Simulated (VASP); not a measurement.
Here is the system:

```yaml
crystal:
  lattice:
    - [0.00000, 3.09622, 3.09622]
    - [3.19198, 0.00000, 3.09622]
    - [3.19198, 3.09622, 0.00000]
  atoms:
    - { symbol: K, position: [0.00000, 0.00000, 0.00000] }
    - { symbol: Cl, position: [0.50000, 0.50000, 0.50000] }
```

Calculation: PBE GGA, VASP's PBE PAW potentials (set 64) (plane waves; VASP). Numerical set-up: 480 eV cut-off, 8×8×8 Γ-centred mesh, Gaussian smearing of 0.050 eV, potentials K_sv Cl.

Problem. Give the stress tensor in GPa (positive for a compressed cell).

Solution. 
```
0.38  0.00  0.00
0.00  1.60  0.00
0.00  0.00  1.60
```
The pressure is its mean diagonal, 1.19 GPa.

The compound is KCl in the rock salt structure. This cell was strained or had an atom moved on purpose.
